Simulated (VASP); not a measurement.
Method: HSE06 screened hybrid, VASP's PBE PAW potentials (set 64) (plane waves; VASP 6.6.1).

The input files of a VASP run:

**INCAR**
```
! general
SYSTEM    =  Al31As32
PREC      =  Normal
ENCUT     =  400
LREAL     =  Auto
LASPH     =  .TRUE.
ISYM      =  0

! electronic loop
EDIFF     =  1E-5
NELM      =  50
NELMIN    =  4
ALGO      =  Normal
LMAXMIX   =  4

! smearing
ISMEAR    =  0
SIGMA     =  0.05

! functional
GGA       =  PE
LHFCALC   =  .TRUE.
AEXX      =  0.25
HFSCREEN  =  0.2
PRECFOCK  =  Fast

! spin
ISPIN     =  2
MAGMOM    =  63*0.0476
NUPDOWN   =  3

! ions
ISIF      =  0

! output
LWAVE     =  .FALSE.
LCHARG    =  .FALSE.
LORBIT    =  10
```

File POSCAR:
```
Al31As32
1
   11.4648462108     0.0000000000     0.0000000000
    0.0000000000    11.4648462108     0.0000000000
    0.0000000000     0.0000000000    11.4648462108
Al As
31 32
Direct
  0.5000378675   0.0002780443   0.0001396763
  0.7498164036   0.2501015347   0.0000712325
  0.7498206132   0.9998846287   0.2503175676
  0.0000056365   0.0000280806   0.0000281039
  0.2503817032   0.2503041421   0.0003651441
  0.4999946874   0.4999959861   0.0001765745
  0.7498247806   0.7498551043   0.0001971565
  0.2503742137   0.0004889459   0.2504057072
  0.5003431676   0.2519191593   0.2519549659
  0.7485875972   0.5000744267   0.2516281896
  0.5000083067   0.0001225517   0.5000135248
  0.7484571747   0.2516409527   0.5000215775
  0.7497689113   0.0002779244   0.7497718472
  0.0000216245   0.5000360953   0.0001866191
  0.2501194196   0.7499334742   0.0000336123
  0.0002845860   0.2503139724   0.2503615711
  0.2514216108   0.5000611227   0.2514084525
  0.5001865689   0.7488765701   0.2512635416
  0.9999752294   0.0001430665   0.5000896899
  0.2516734795   0.2517130791   0.5002449273
  0.7485516961   0.7484890117   0.5002480714
  0.2501872278   0.9999568536   0.7498752597
  0.4999501413   0.2515357529   0.7485894041
  0.7489442543   0.4997455260   0.7490728732
  0.9998319325   0.7498707609   0.2503025510
  0.0000506621   0.5000252738   0.4999974638
  0.2512913829   0.7488547320   0.5001640790
  0.9999887025   0.2501416494   0.7498698366
  0.2512331415   0.5002653541   0.7488600823
  0.4999110027   0.7487657806   0.7489388142
  0.0000940003   0.7499363280   0.7498382068
  0.6252892194   0.1252945354   0.1254977835
  0.8748649740   0.3746740878   0.1253010617
  0.8748211167   0.1252671062   0.3747112544
  0.1249573848   0.1249684054   0.1249837907
  0.3751019922   0.3749523407   0.1252983612
  0.6251236711   0.6250508586   0.1251043527
  0.8750789342   0.8751175948   0.1249700127
  0.3751108816   0.1253667774   0.3750933427
  0.6245810611   0.3760137767   0.3759316578
  0.8749596983   0.6251225279   0.3750533274
  0.6250092670   0.1251696729   0.6250348407
  0.8750747984   0.3748954409   0.6250829213
  0.8750899136   0.1249326104   0.8751112460
  0.1250978458   0.6254036357   0.1252488565
  0.3746357042   0.8750978279   0.1251965461
  0.1252080340   0.3749930845   0.3750543783
  0.3750484278   0.6252221005   0.3750000986
  0.6251213435   0.8749467533   0.3751063211
  0.1252722467   0.1252212700   0.6253329382
  0.3752850882   0.3757134578   0.6250157262
  0.6250326001   0.6248005011   0.6255410513
  0.8748208942   0.8749496180   0.6253740441
  0.3746581718   0.1252288437   0.8748868910
  0.6250394687   0.3748351317   0.8751455837
  0.8750210331   0.6254407491   0.8750377551
  0.1251467732   0.8750592305   0.3746577104
  0.1249953184   0.6251395771   0.6250756818
  0.3750016054   0.8750435604   0.6251216068
  0.1251539908   0.3746391757   0.8750377958
  0.3748921428   0.6251359291   0.8751912234
  0.6253958281   0.8750535751   0.8749974657
  0.1249218450   0.8751323588   0.8751040498
```

**KPOINTS**
```
Automatic
0
Gamma
 1 1 1
0 0 0
```

POTCAR, in this order: Al As (PBE.64 set). Program: vasp_gam. Read from the step before: WAVECAR.

The supercell is sampled at Γ alone, which is coarse: total energies, pressure and levels can be off, energies of defects by several tenths of an eV.

Q: Predict the energy per atom (σ→0).

A: 
| Property | Result |
|---|---|
| energy per atom (σ→0) | -5.400 eV/atom |

### OSZICAR
```
...
DAV:   4    -0.340198085371E+03    0.11267E-01   -0.14208E-02   736   0.211E-01    0.124E+01
DAV:   5    -0.340194097931E+03    0.39874E-02   -0.21043E-03   728   0.847E-02    0.732E+00
DAV:   6    -0.340192610525E+03    0.14874E-02   -0.48771E-04   682   0.435E-02    0.428E+00
DAV:   7    -0.340192123025E+03    0.48750E-03   -0.22689E-04   730   0.285E-02    0.246E+00
DAV:   8    -0.340191979435E+03    0.14359E-03   -0.78521E-05   682   0.170E-02    0.142E+00
DAV:   9    -0.340191941720E+03    0.37715E-04   -0.22565E-05   450   0.106E-02    0.824E-01
DAV:  10    -0.340191938621E+03    0.30996E-05   -0.13855E-05   394   0.879E-03
   1 F= -.34019194E+03 E0= -.34019194E+03  d E =-.155110E-11  mag=     3.0000
```

The cell is a supercell with a defect, built from AlAs (zinc blende): vac_Al. The cell's shape comes from a PBE relaxation.
